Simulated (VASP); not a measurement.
# ZnGeAs2 (P1) in VASP: relaxation of cell and atoms with PBEsol

Aim: the relaxation of cell and atoms of ZnGeAs2 with PBEsol.

Program: VASP 6.6.1. These are calculated values, not measurements. Logs are shortened: lines on timing, memory, paths and dates and some standing lists are left out, and cuts for length are marked.

### Step 1. The cell of the first run

The typed cell holds 8 atoms: a = 4.118 Å, b = 3.994 Å, c = 11.165 Å, α = 89.72°, β = 89.81°, γ = 91.88°.

### Step 2. Relaxation of cell and atoms, PBEsol

Contents of INCAR:

```
SYSTEM = ZnGeAs2
  ALGO = Normal
  EDIFF = 1E-7
  EDIFFG = -0.01
  ENCUT = 500
  GGA = PS
  GGA_COMPAT = .False.
  IBRION = 2
  ISIF = 3
  ISMEAR = -1
  LASPH = .True.
  LCHARG = .False.
  LREAL = .False.
  LWAVE = .False.
  NELM = 120
  NELMIN = 4
  NSW = 100
  PREC = Accurate
  SIGMA = 0.05
```

Contents of KPOINTS:

```
k-points
0
Gamma
  4 4 2
  0 0 0
```

Contents of POSCAR:

```
ZnGeAs2
1.0
    4.1173078549     -0.0666077007      0.0068404928
   -0.0666077007      3.9929794995      0.0098618634
    0.0190710538      0.0274945288     11.1648924458
Zn As Ge
2 4 2
Direct
    0.5085646541     -0.0070940992      0.8793917335
    0.0086029947      0.4886072325      0.1201339898
    0.4882619901      0.4844270726     -0.0063848774
    0.0021922734      0.0111485028      0.2379964074
    0.4781195825      0.5117006191      0.4997806845
   -0.0036813623     -0.0060260610      0.7538432140
    0.5103499966      0.0150696959      0.3637372342
    0.0026317820      0.4859392341      0.6278932533
```

Potentials or basis: VASP PAW PBE potentials, release 64 (Zn, As, Ge_d).

On the command line:

```bash
$ cat potpaw_PBE.64/Zn/POTCAR potpaw_PBE.64/As/POTCAR potpaw_PBE.64/Ge_d/POTCAR > POTCAR
$ mpirun -np 1 vasp_std > vasp.out
```

OUTCAR:

```text
SYSTEM = ZnGeAs2
   EDIFF = 1E-7
   EDIFFG = -0.01
   ENCUT = 500
   GGA = PS
   IBRION = 2
   ISIF = 3
   ISMEAR = -1
   LASPH = .True.
   LREAL = .False.
   NELM = 120
   NELMIN = 4
   NSW = 100
   PREC = Accurate

 ion  position               nearest neighbor table
   1  0.509  0.993  0.879-   3 2.35   3 2.39   6 2.45   6 2.54
   2  0.009  0.489  0.120-   4 2.31   3 2.43   4 2.47   3 2.57
   3  0.488  0.484  0.994-   1 2.35   1 2.39   2 2.43   2 2.57
   4  0.002  0.011  0.238-   2 2.31   7 2.46   2 2.47   7 2.52
   5  0.478  0.512  0.500-   8 2.42   7 2.51   7 2.51   8 2.60
   6  0.996  0.994  0.754-   8 2.41   1 2.45   8 2.47   1 2.54
   7  0.510  0.015  0.364-   4 2.46   5 2.51   5 2.51   4 2.52
   8  0.003  0.486  0.628-   6 2.41   5 2.42   6 2.47   5 2.60

  LATTYP: Found a triclinic cell.
 ALAT       =     5.6413514525
 B/A-ratio  =     0.7299407436
 C/A-ratio  =     1.9791255130
 COS(alpha) =     0.0033292327
 COS(beta)  =     0.0059011307
 COS(gamma) =     0.7066891605

  Lattice vectors:

 A1 = (  -4.0507001542,  -3.9263717988,  -0.0167023562)
 A2 = (  -4.1173078549,   0.0666077007,  -0.0068404928)
 A3 = (  -0.0190710538,  -0.0274945288, -11.1648924458)

Analysis of symmetry for initial positions (statically):
=====================================================================
 Subroutine PRICEL returns:
 Original cell was already a primitive cell.

 Routine SETGRP: Setting up the symmetry group for a
 triclinic supercell.

 Subroutine GETGRP returns: Found  1 space group operations
 (whereof  1 operations were pure point group operations)
 out of a pool of  2 trial point group operations.

The static configuration has the point symmetry C_1 .

Analysis of symmetry for dynamics (positions and initial velocities):
=====================================================================
 Subroutine PRICEL returns:
 Original cell was already a primitive cell.

 Routine SETGRP: Setting up the symmetry group for a
 triclinic supercell.

 Subroutine GETGRP returns: Found  1 space group operations
 (whereof  1 operations were pure point group operations)
 out of a pool of  2 trial point group operations.

The dynamic configuration has the point symmetry C_1 .

 Subroutine INISYM returns: Found  1 space group operations
 (whereof  1 operations are pure point group operations),
 and found     1 'primitive' translations

----------------------------------------------------------------------------------------

[... 100 lines left out ...]
   LREAL  =      F    real-space projection
   EDIFFG = -.1E-01   stopping-criterion for IOM
   NSW    =    100    number of steps for IOM
   IBRION =      2    ionic relax: 0-MD 1-quasi-New 2-CG
   NFREE  =      1    steps in history (QN), initial steepest desc. (CG)
   ISIF   =      3    stress and relaxation
   ISYM   =      2    0-nonsym 1-usesym 2-fastsym
   POTIM  = 0.5000    time-step for ionic-motion
   TEBEG  =    0.0;   TEEND  =   0.0 temperature during run
   PSTRESS=    0.0 pullay stress
   NELECT =      72.0000    total number of electrons
   NUPDOWN=      -1.0000    fix difference up-down
   EMIN   =  10.00;   EMAX   =-10.00  energy-range for DOS
   EFERMI =   0.00;   METHOD = LEGACY
   ISMEAR =    -1;   SIGMA  =   0.05  broadening in eV -4-tet -1-fermi 0-gaus
   EFERMI_NEDOS =   21; number of points for ismear=-14 and -15
   IALGO  =     38    algorithm
   IMIX   =      4    mixing-type and parameters
     AMIX     =   0.40;   BMIX     =  1.00
     AMIX_MAG =   1.60;   BMIX_MAG =  1.00
  volume/ion in A,a.u.               =      22.94       154.79
  Fermi-wavevector in a.u.,A,eV,Ry     =   1.198499  2.264835 19.543411  1.436400
  Thomas-Fermi vector in A             =   2.334386
   LORBIT       =      0    0 simple, 1 ext, 2 COOP (PROOUT), +10 PAW based schemes
   GGA     = PS    functional components
   LHFCALC =     F    Hartree Fock is set to
   AEXX    =    0.0000 exact exchange contribution
   IVDW    =     0    specifies the selected vdW correction
   LEPSILON=     F    determine dielectric tensor
   LRPA    =     F    only Hartree local field effects (RPA)
 conjugate gradient relaxation of ions
 non-spin polarized calculation
  energy-cutoff  :      500.00
  volume of cell :      183.50
 maximum number of plane-waves:      4682
   NGX = 15   NGY = 15   NGZ = 41

--------------------------------------- Ionic step        1  -------------------------------------------

 number of electron      72.0000005 magnetization

 Free energy of the ion-electron system (eV)
  ---------------------------------------------------
  ext. energy  EPLUGINS =         0.00000000
  ---------------------------------------------------
  free energy    TOTEN  =       -33.17029212 eV

  energy without entropy =      -33.13726488  energy(sigma->0) =      -33.15377850

------------------------ aborting loop because EDIFF is reached ----------------------------------------

  FORCE on cell =-STRESS in cart. coord.  units (eV):
  Direction    XX          YY          ZZ          XY          YZ          ZX
  --------------------------------------------------------------------------------------
  -------------------------------------------------------------------------------------
  Total       -1.4139696      2.8065394      0.4854244      0.7956332     -1.0935886     -1.6204559
  in kB      -12.3454472     24.5040525      4.2382674      6.9467179     -9.5481830    -14.1482912
  external PRESSURE =       5.4656242 kB  Pullay stress =       0.0000000 kB
[... 107 lines left out ...]
  FREE ENERGIE OF THE ION-ELECTRON SYSTEM (eV)
  ---------------------------------------------------
  free  energy   TOTEN  =       -33.3412840073 eV

  energy  without entropy=      -33.3077589762  energy(sigma->0) =      -33.32452149

[... ionic steps 4 to 26 ...]

--------------------------------------- Ionic step       27  -------------------------------------------

 number of electron      71.9999988 magnetization

------------------------ aborting loop because EDIFF is reached ----------------------------------------
[... 79 lines left out ...]
--------------------------------------- Ionic step       29  -------------------------------------------

 number of electron      71.9999989 magnetization

 Free energy of the ion-electron system (eV)
  ---------------------------------------------------
  ext. energy  EPLUGINS =         0.00000000
  ---------------------------------------------------
  free energy    TOTEN  =       -33.46631582 eV

  energy without entropy =      -33.45370106  energy(sigma->0) =      -33.46000844

 E-fermi :   3.3815     XC(G=0):  -9.7445

 val. band max:        3.3422049978   @ k =   0.0000   0.2500   0.0000
 cond. band min:       3.4430917248   @ k =   0.0000   0.0000   0.0000
 fundamental gap:      0.1008867270
 Fermi energy:         3.3814591035

 k-point     1 :       0.0000    0.0000    0.0000
  band No.  band energies     occupation
      1     -21.7024      2.00000
      2     -21.6994      2.00000
      3     -21.6980      2.00000
      4     -21.6893      2.00000
      5     -21.6699      2.00000
      6     -21.6611      2.00000
[... 944 lines left out ...]
  FREE ENERGIE OF THE ION-ELECTRON SYSTEM (eV)
  ---------------------------------------------------
  free  energy   TOTEN  =       -33.4663158214 eV

  energy  without entropy=      -33.4537010640  energy(sigma->0) =      -33.46000844

 reached required accuracy - stopping structural energy minimisation
```

It took 56 min on 1 thread of Intel Xeon Platinum 8259CL at 2.50GHz (Skylake/Cascade Lake), shared host; peak memory 0.36 GiB.

Results:

| Quantity | Value |
| --- | --- |
| Free energy | -33.4663 eV |
| Relaxed volume | 22.68 Å³/atom |
| Relaxed cell | a = 4.237 Å, b = 3.863 Å, c = 11.084 Å, α = 89.99°, β = 89.99°, γ = 89.99° |
| Space group after relaxing (to 0.1 Å) | Pmm2 (No. 25) |
| Energy gained by relaxing | 37.0 meV/atom |
| Ionic steps | 29 |
| Pressure after relaxing | 0.0 GPa |
| Largest force after relaxing | 0.008 eV/Å |
| Band gap on the k mesh | zero (bands 36 and 37 overlap by 1.12 eV) |

Forces in eV/Å, atoms in the order of the input:
```
Zn   0.001 -0.003  0.002
Zn   0.003 -0.002  0.003
As  -0.001 -0.004 -0.002
As  -0.002  0.000 -0.005
As  -0.002  0.006  0.003
As  -0.001  0.000 -0.001
Ge   0.007  0.005  0.000
Ge  -0.004 -0.001  0.001
```

The path:
| step | energy change (eV) | largest force (eV/Å) | pressure (GPa) | volume (Å³) |
| --- | --- | --- | --- | --- |
| 1 | 0.0000 | 1.1007 | 0.55 | 183.50 |
| 2 | -0.1710 | 0.3341 | -0.47 | 185.53 |
| 3 | -0.1710 | 0.3370 | -0.46 | 185.51 |
| 4 | -0.1945 | 0.1556 | 0.06 | 183.92 |
| 5 | -0.1972 | 0.1255 | 0.32 | 183.19 |
| 6 | -0.2036 | 0.1131 | 0.00 | 184.11 |
| 7 | -0.2046 | 0.1645 | -0.21 | 184.72 |
| 8 | -0.2106 | 0.1152 | -0.15 | 184.47 |
| 9 | -0.2168 | 0.2020 | -0.03 | 183.84 |
| 10 | -0.2198 | 0.2130 | -0.02 | 183.72 |
| 11 | -0.2274 | 0.2358 | 0.01 | 183.36 |
| 12 | -0.2316 | 0.3219 | 0.03 | 182.58 |
| 13 | -0.2446 | 0.3173 | -0.06 | 182.36 |
| 14 | -0.2539 | 0.3068 | -0.18 | 181.91 |
| 15 | -0.2710 | 0.1979 | -0.03 | 181.37 |
| 16 | -0.2839 | 0.2161 | 0.28 | 180.29 |
| 17 | -0.2917 | 0.0895 | 0.06 | 180.97 |
| 18 | -0.2923 | 0.0512 | -0.04 | 181.22 |
| 19 | -0.2943 | 0.0545 | 0.00 | 181.24 |
| 20 | -0.2948 | 0.0648 | 0.02 | 181.25 |
| 21 | -0.2955 | 0.0251 | 0.01 | 181.36 |
| 22 | -0.2956 | 0.0236 | -0.01 | 181.43 |
| 23 | -0.2958 | 0.0159 | 0.00 | 181.42 |
| 24 | -0.2958 | 0.0177 | 0.00 | 181.42 |
| 25 | -0.2959 | 0.0118 | 0.00 | 181.43 |
| 26 | -0.2959 | 0.0135 | 0.00 | 181.44 |
| 27 | -0.2960 | 0.0105 | -0.01 | 181.45 |
| 28 | -0.2960 | 0.0121 | -0.01 | 181.45 |
| 29 | -0.2960 | 0.0085 | 0.00 | 181.43 |

Final structure:
```
Zn As Ge
1.0
     4.23699   -0.00411   -0.00116
     0.00418    3.86321    0.00085
     0.00575   -0.00128   11.08384
Zn As Ge
2 4 2
Direct
  0.49931 0.99895 0.86969
  0.99904 0.49858 0.11183
  0.49918 0.49886 0.00892
  0.99897 0.99833 0.24697
  0.50006 0.49649 0.50301
  0.99945 0.99809 0.75461
  0.49883 0.99644 0.36162
  0.00020 0.49802 0.61973
```

Caveat: the k points lie up to 0.41 Å⁻¹ apart in the final cell, too coarse for converged energies and pressures of a metal; the PAW data sets were made with another functional, which shifts forces and pressure a little.

The gap in the log of VASP goes by the Fermi energy; the results here count the filled bands.